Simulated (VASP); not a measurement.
# HPtBr3 (Pm-3m) in VASP: notebook

The runs below take HPtBr3 through relaxation of cell and atoms, relaxation of the atoms, with PBE, PBEsol.

Program: VASP 6.6.1. These are calculated values, not measurements. Logs are shortened: lines on timing, memory, paths and dates and some standing lists are left out, and cuts for length are marked.

### 1 The crystal as given

It takes space group Pm-3m (No. 221, cubic). Conventional cell: a = 4.684 Å, b = 4.684 Å, c = 4.684 Å, α = 90.00°, β = 90.00°, γ = 90.00°. H (site symmetry m-3m) is surrounded by 6 Br at 2.34 Å. Around Pt (site symmetry m-3m) lie 12 Br at 3.31 Å. Around Br (site symmetry 4/mmm) lie 2 H at 2.34 Å.

The cell was built by a generator and needn't be a form met in nature.

### 2 Relaxation of cell and atoms, PBE

The input, INCAR:

```
ALGO = Normal
EDIFF = 1E-6
EDIFFG = -0.005
ENCUT = 600
GGA = PE
IBRION = 2
ISIF = 3
ISMEAR = 0
LASPH = True
LCHARG = False
LREAL = False
LWAVE = False
NELM = 60
NSW = 40
PREC = Accurate
SIGMA = 0.05
```

The input, KPOINTS:

```
k-points
0
Gamma
  6 6 6
```

The input, POSCAR:

```
HPtBr3
1.0
    4.6842495200      0.0000000000      0.0000000000
    0.0000000000      4.6842495200      0.0000000000
    0.0000000000      0.0000000000      4.6842495200
H Pt Br
1 1 3
Direct
    0.5000000000      0.5000000000      0.5000000000
    0.0000000000      0.0000000000      0.0000000000
    0.5000000000      0.5000000000      0.0000000000
    0.0000000000      0.5000000000      0.5000000000
    0.5000000000      0.0000000000      0.5000000000
```

Potentials or basis: VASP PAW PBE potentials, release 64 (H, Pt, Br).

The run is started by

```console
$ cat potpaw_PBE.64/H/POTCAR potpaw_PBE.64/Pt/POTCAR potpaw_PBE.64/Br/POTCAR > POTCAR
$ mpirun -np 1 vasp_std > vasp.out
```

OUTCAR:

```text
EDIFF = 1E-6
   EDIFFG = -0.005
   ENCUT = 600
   GGA = PE
   IBRION = 2
   ISIF = 3
   ISMEAR = 0
   LASPH = True
   LREAL = False
   NELM = 60
   NSW = 40
   PREC = Accurate

 ion  position               nearest neighbor table
   1  0.500  0.500  0.500-
   2  0.000  0.000  0.000-
   3  0.500  0.500  0.000-
   4  0.000  0.500  0.500-
   5  0.500  0.000  0.500-

  LATTYP: Found a simple cubic cell.
 ALAT       =     4.6842495200

  Lattice vectors:

 A1 = (   4.6842495200,   0.0000000000,   0.0000000000)
 A2 = (   0.0000000000,   4.6842495200,   0.0000000000)
 A3 = (   0.0000000000,   0.0000000000,   4.6842495200)

Analysis of symmetry for initial positions (statically):
=====================================================================
 Subroutine PRICEL returns:
 Original cell was already a primitive cell.

 Routine SETGRP: Setting up the symmetry group for a
 simple cubic supercell.

 Subroutine GETGRP returns: Found 48 space group operations
 (whereof 48 operations were pure point group operations)
 out of a pool of 48 trial point group operations.

The static configuration has the point symmetry O_h .

Analysis of symmetry for dynamics (positions and initial velocities):
=====================================================================
 Subroutine PRICEL returns:
 Original cell was already a primitive cell.

 Routine SETGRP: Setting up the symmetry group for a
 simple cubic supercell.

 Subroutine GETGRP returns: Found 48 space group operations
 (whereof 48 operations were pure point group operations)
 out of a pool of 48 trial point group operations.

The dynamic configuration has the point symmetry O_h .

 Subroutine INISYM returns: Found 48 space group operations
 (whereof 48 operations are pure point group operations),
 and found     1 'primitive' translations

----------------------------------------------------------------------------------------

                                     Primitive cell

  volume of cell :     102.7827

  direct lattice vectors                    reciprocal lattice vectors
     4.684249520  0.000000000  0.000000000     0.213481369  0.000000000  0.000000000
     0.000000000  4.684249520  0.000000000     0.000000000  0.213481369  0.000000000
     0.000000000  0.000000000  4.684249520     0.000000000  0.000000000  0.213481369

  length of vectors
     4.684249520  4.684249520  4.684249520     0.213481369  0.213481369  0.213481369

  position of ions in fractional coordinates (direct lattice)
     0.500000000  0.500000000  0.500000000
     0.000000000  0.000000000  0.000000000
     0.500000000  0.500000000  0.000000000
     0.000000000  0.500000000  0.500000000
     0.500000000  0.000000000  0.500000000

  ion indices of the primitive-cell ions
   primitive index   ion index
                 1           1
                 2           2
                 3           3
                 4           4
                 5           5

----------------------------------------------------------------------------------------

 KPOINTS: k-points

Automatic generation of k-mesh.
 Grid dimensions read from file:
 generate k-points for:    6    6    6

 Generating k-lattice:

  Cartesian coordinates                     Fractional coordinates (reciprocal lattice)
     0.035580228  0.000000000  0.000000000     0.166666667  0.000000000  0.000000000
     0.000000000  0.035580228  0.000000000     0.000000000  0.166666667  0.000000000
     0.000000000  0.000000000  0.035580228     0.000000000  0.000000000  0.166666667

  Length of vectors
     0.035580228  0.035580228  0.035580228

  Shift w.r.t. Gamma in fractional coordinates (k-lattice)
     0.000000000  0.000000000  0.000000000

 Subroutine IBZKPT returns following result:
 ===========================================

 Found     20 irreducible k-points:

 Following reciprocal coordinates:
            Coordinates               Weight
  0.000000  0.000000  0.000000      1.000000
  0.166667  0.000000  0.000000      6.000000
  0.333333  0.000000  0.000000      6.000000
  0.500000  0.000000  0.000000      3.000000
  0.166667  0.166667  0.000000     12.000000
  0.333333  0.166667  0.000000     24.000000
[... 12 lines left out ...]
  0.500000  0.500000  0.333333      6.000000
  0.500000  0.500000  0.500000      1.000000
   k-points           NKPTS =     20   k-points in BZ     NKDIM =     20   number of bands    NBANDS=     20
   number of dos      NEDOS =    301   number of ions     NIONS =      5
   total plane-waves  NPLWV =  64000
   dimension x,y,z NGX =    40 NGY =   40 NGZ =   40
   dimension x,y,z NGXF=    80 NGYF=   80 NGZF=   80
   ions per type =               1   1   3
   NGX,Y,Z   is equivalent  to a cutoff of  14.20, 14.20, 14.20 a.u.
   NGXF,Y,Z  is equivalent  to a cutoff of  28.39, 28.39, 28.39 a.u.
 SYSTEM =  unknown system
   PREC   = accura    normal or accurate (medium, high low for compatibility)
   ISTART =      0    job   : 0-new  1-cont  2-samecut
   ICHARG =      2    charge: 1-file 2-atom 10-const
   ISPIN  =      1    spin polarized calculation?
   LNONCOLLINEAR =      F non collinear calculations
   LSORBIT =      F    spin-orbit coupling
   LASPH  =      T    aspherical Exc in radial PAW
   ENCUT  =  600.0 eV  44.10 Ry    6.64 a.u.   9.36  9.36  9.36*2*pi/ulx,y,z
   NELM   =     60;   NELMIN=  2; NELMDL= -5     # of ELM steps
   EDIFF  = 0.1E-05   stopping-criterion for ELM
   LREAL  =      F    real-space projection
   EDIFFG = -.5E-02   stopping-criterion for IOM
   NSW    =     40    number of steps for IOM
   IBRION =      2    ionic relax: 0-MD 1-quasi-New 2-CG
   NFREE  =      1    steps in history (QN), initial steepest desc. (CG)
   ISIF   =      3    stress and relaxation
   ISYM   =      2    0-nonsym 1-usesym 2-fastsym
   POTIM  = 0.5000    time-step for ionic-motion
   TEBEG  =    0.0;   TEEND  =   0.0 temperature during run
   PSTRESS=    0.0 pullay stress
   NELECT =      32.0000    total number of electrons
   NUPDOWN=      -1.0000    fix difference up-down
   EMIN   =  10.00;   EMAX   =-10.00  energy-range for DOS
   EFERMI =   0.00;   METHOD = LEGACY
   ISMEAR =     0;   SIGMA  =   0.05  broadening in eV -4-tet -1-fermi 0-gaus
   EFERMI_NEDOS =   21; number of points for ismear=-14 and -15
   IALGO  =     38    algorithm
   IMIX   =      4    mixing-type and parameters
     AMIX     =   0.40;   BMIX     =  1.00
     AMIX_MAG =   1.60;   BMIX_MAG =  1.00
  volume/ion in A,a.u.               =      20.56       138.72
  Fermi-wavevector in a.u.,A,eV,Ry     =   1.109562  2.096768 16.750503  1.231127
  Thomas-Fermi vector in A             =   2.246103
   LORBIT       =      0    0 simple, 1 ext, 2 COOP (PROOUT), +10 PAW based schemes
   GGA     = PE    functional components
   LHFCALC =     F    Hartree Fock is set to
   AEXX    =    0.0000 exact exchange contribution
   IVDW    =     0    specifies the selected vdW correction
   LEPSILON=     F    determine dielectric tensor
   LRPA    =     F    only Hartree local field effects (RPA)
 conjugate gradient relaxation of ions
 non-spin polarized calculation
 Gauss-broadening in eV      SIGMA  =   0.05
  energy-cutoff  :      600.00
  volume of cell :      102.78
 maximum number of plane-waves:      3468
 NGX is ok and might be reduce to    40
   NGX = 19   NGY = 19   NGZ = 19

--------------------------------------- Ionic step        1  -------------------------------------------

 number of electron      31.9999996 magnetization

 Free energy of the ion-electron system (eV)
  ---------------------------------------------------
  ext. energy  EPLUGINS =         0.00000000
  ---------------------------------------------------
  free energy    TOTEN  =        -8.99882656 eV

  energy without entropy =       -8.98478043  energy(sigma->0) =       -8.99180350

 E-fermi :   2.8705     XC(G=0):  -9.8689

 val. band max:        2.8696644914   @ k =   0.5000   0.5000   0.0000
 cond. band min:       2.8922555811   @ k =   0.5000   0.3333   0.3333
 fundamental gap:      0.0225910896
 Fermi energy:         2.8704598741

 k-point     1 :       0.0000    0.0000    0.0000
  band No.  band energies     occupation
      1     -12.6404      2.00000
      2     -10.8699      2.00000
      3     -10.8699      2.00000
      4      -1.3093      2.00000
      5      -1.3093      2.00000
      6      -1.3093      2.00000
[... 12 lines left out ...]
     19       2.9232      0.13603
     20      10.8896      0.00000
[... 496 lines left out ...]
 POSITION                                       TOTAL-FORCE (eV/Angst)
 -----------------------------------------------------------------------------------
      2.30919      2.30919      2.30919         0.000000      0.000000      0.000000
      0.00000      0.00000      0.00000         0.000000      0.000000      0.000000
      2.30919      2.30919      0.00000         0.000000      0.000000      0.000000
     -0.00000      2.30919      2.30919        -0.000000     -0.000000      0.000000
      2.30919     -0.00000      2.30919        -0.000000     -0.000000      0.000000
 -----------------------------------------------------------------------------------
    total drift:                                0.000000     -0.000000     -0.000000

  FREE ENERGIE OF THE ION-ELECTRON SYSTEM (eV)
  ---------------------------------------------------
  free  energy   TOTEN  =        -9.0407938617 eV

  energy  without entropy=       -9.0269401941  energy(sigma->0) =       -9.03386703

--------------------------------------- Ionic step        3  -------------------------------------------

 number of electron      32.0000005 magnetization

 Free energy of the ion-electron system (eV)
  ---------------------------------------------------
  ext. energy  EPLUGINS =         0.00000000
  ---------------------------------------------------
  free energy    TOTEN  =        -9.04672907 eV

  energy without entropy =       -9.03330683  energy(sigma->0) =       -9.04001795

 E-fermi :   3.5898     XC(G=0): -10.1883

 val. band max:        3.5680431524   @ k =   0.5000   0.1667   0.0000
 cond. band min:       3.5900216533   @ k =   0.3333   0.3333   0.0000
 fundamental gap:      0.0219785009
 Fermi energy:         3.5897854922

 k-point     1 :       0.0000    0.0000    0.0000
  band No.  band energies     occupation
      1     -12.3632      2.00000
      2     -10.2931      2.00000
      3     -10.2931      2.00000
      4      -1.0056      2.00000
      5      -1.0056      2.00000
      6      -1.0056      2.00000
[... 12 lines left out ...]
     19       3.7359      0.00004
     20      11.6156      0.00000
[... 457 lines left out ...]
 POSITION                                       TOTAL-FORCE (eV/Angst)
 -----------------------------------------------------------------------------------
      2.29233      2.29233      2.29233        -0.000000     -0.000000      0.000000
      0.00000      0.00000      0.00000        -0.000000     -0.000000      0.000000
      2.29233      2.29233      0.00000         0.000000     -0.000000     -0.000000
     -0.00000      2.29233      2.29233        -0.000000     -0.000000      0.000000
      2.29233     -0.00000      2.29233        -0.000000      0.000000      0.000000
 -----------------------------------------------------------------------------------
    total drift:                                0.000000     -0.000000     -0.000000

  FREE ENERGIE OF THE ION-ELECTRON SYSTEM (eV)
  ---------------------------------------------------
  free  energy   TOTEN  =        -9.0467290670 eV

  energy  without entropy=       -9.0333068265  energy(sigma->0) =       -9.04001795

 reached required accuracy - stopping structural energy minimisation
```

It took 2.7 min on 1 thread of Intel Xeon Platinum 8488C (Sapphire Rapids), shared host; peak memory 0.28 GiB.

What came out:

```yaml
Free_energy: -9.0467 eV
Relaxed_volume: 19.27 Å³/atom
Relaxed_cell: a = 4.585 Å, b = 4.585 Å, c = 4.585 Å, α = 90.00°, β = 90.00°, γ = 90.00°
Space_group_after_relaxing_to_0.05_Å: Pm-3m (No. 221)
Energy_gained_by_relaxing: 9.6 meV/atom
Ionic_steps: 3
Pressure_after_relaxing: 0.0 GPa
Band_gap_on_the_k_mesh: none (metal or under the smearing width)
```

Step by step:
```
step  energy change (eV)  largest force (eV/Å)  pressure (GPa)  volume (Å³)
   1              0.0000                0.0000           -2.27       102.78
   2             -0.0420                0.0000           -0.84        98.51
   3             -0.0479                0.0000           -0.01        96.36
```

Final structure:
```yaml
crystal:
  lattice:
    - [4.58465, 0.00000, 0.00000]
    - [0.00000, 4.58465, 0.00000]
    - [0.00000, 0.00000, 4.58465]
  atoms:
    - { symbol: H, position: [0.50000, 0.50000, 0.50000] }
    - { symbol: Pt, position: [0.00000, 0.00000, 0.00000] }
    - { symbol: Br, position: [0.50000, 0.50000, 0.00000] }
    - { symbol: Br, position: [0.00000, 0.50000, 0.50000] }
    - { symbol: Br, position: [0.50000, 0.00000, 0.50000] }
```

Levels at points of the mesh, in eV from the Fermi level:
| k point | band 12 | band 13 | band 14 | band 15 | band 16 | band 17 | band 18 | band 19 | band 20 |
| --- | --- | --- | --- | --- | --- | --- | --- | --- | --- |
| (0.00, 0.00, 0.00) | -1.40 | -1.32 | -1.32 | -1.32 | -0.37 | -0.37 | -0.37 | 0.15 | 8.03 |
| (0.50, 0.00, 0.00) | -1.39 | -1.29 | -1.12 | 0.05 | 0.23 | 0.23 | 1.80 | 2.62 | 4.84 |
| (0.50, 0.50, 0.00) | -1.17 | -1.09 | -0.21 | 0.00 | 0.00 | 0.44 | 2.27 | 3.21 | 5.39 |
| (0.50, 0.50, 0.50) | -1.06 | -0.63 | -0.16 | -0.16 | -0.05 | -0.05 | -0.05 | 3.94 | 8.35 |

The run has no spin-orbit coupling, so splittings on Pt are missing.

### 3 Relaxation of the atoms, PBEsol

The input, INCAR:

```
SYSTEM = HPtBr3
PREC = Accurate
ENCUT = 520
EDIFF = 1E-6
ISMEAR = 0
SIGMA = 0.05
LREAL = .FALSE.
LASPH = .TRUE.
NELM = 60
ALGO = Fast
ISIF = 2
LWAVE = .FALSE.
LCHARG = .FALSE.
GGA = PS
IBRION = 2
NSW = 40
EDIFFG = -0.02
```

The input, KPOINTS:

```
regular mesh
0
G
  6 6 6
  0 0 0
```

POSCAR is that of step 2.

Potentials or basis: VASP PAW PBE potentials, release 64 (H, Pt, Br).

The run is started by

```console
$ cat potpaw_PBE.64/H/POTCAR potpaw_PBE.64/Pt/POTCAR potpaw_PBE.64/Br/POTCAR > POTCAR
$ mpirun -np 1 vasp_std > vasp.out
```

Wall time 38 s (1 thread of Intel Xeon Platinum 8488C (Sapphire Rapids), shared host); peak memory 0.22 GiB.

It converged, with:

* Free energy: -10.4524 eV
* Pressure after relaxing: -6.1 GPa
* Band gap on the k mesh: none (metal or under the smearing width)

Final structure:
```
H Pt Br
1.0
     4.68425    0.00000    0.00000
     0.00000    4.68425    0.00000
     0.00000    0.00000    4.68425
H Pt Br
1 1 3
Direct
  0.50000 0.50000 0.50000
  0.00000 0.00000 0.00000
  0.50000 0.50000 0.00000
  0.00000 0.50000 0.50000
  0.50000 0.00000 0.50000
```

Levels at points of the mesh, in eV from the Fermi level:
| k point | band 13 | band 14 | band 15 | band 16 | band 17 | band 18 | band 19 | band 20 |
| --- | --- | --- | --- | --- | --- | --- | --- | --- |
| (0.00, 0.00, 0.00) | -1.17 | -1.17 | -1.17 | -0.35 | -0.35 | -0.35 | -0.01 | 7.91 |
| (0.50, 0.00, 0.00) | -1.14 | -1.00 | 0.05 | 0.20 | 0.20 | 1.81 | 2.41 | 4.69 |
| (0.50, 0.50, 0.00) | -0.96 | -0.22 | 0.00 | 0.00 | 0.39 | 2.09 | 3.13 | 5.40 |
| (0.50, 0.50, 0.50) | -0.53 | -0.17 | -0.17 | -0.06 | -0.06 | -0.06 | 3.86 | 8.16 |

Caveat: the relaxation stopped at its first step, so nothing moved; the PAW data sets were made with another functional, which shifts forces and pressure a little.

### 4 For comparison

An earlier run on the cell as given: functional PBE; potentials or basis VASP PAW PBE potentials, release 64 (H, Pt, Br); cutoff 520 eV; k mesh 6 × 6 × 6; occupations fermi-dirac, width 0.05 eV; no spin polarisation.

- Pressure: -2.2 GPa
- Band gap on the k mesh: none (metal or under the smearing width)

### 5 Summary

| task | level | cell | cutoff (eV) | smearing | gap on the mesh (eV) | pressure (GPa) |
| --- | --- | --- | --- | --- | --- | --- |
| relaxation of cell and atoms | PBE | relaxed | 600 | gaussian 0.05 eV | none | 0.0 |
| relaxation of the atoms | PBEsol | atoms relaxed | 520 | gaussian 0.05 eV | none | -6.1 |
| single point | PBE | as given | 520 | fermi-dirac 0.05 eV | none | -2.2 |

Alike in all rows: potentials or basis VASP PAW PBE potentials, release 64 (H, Pt, Br); no spin polarisation; k mesh 6 × 6 × 6.

Caveats: the relaxation stopped at its first step, so nothing moved (some runs); the PAW data sets were made with another functional, which shifts forces and pressure a little (some runs).

Absolute energies hang on the potentials; compare differences alone.
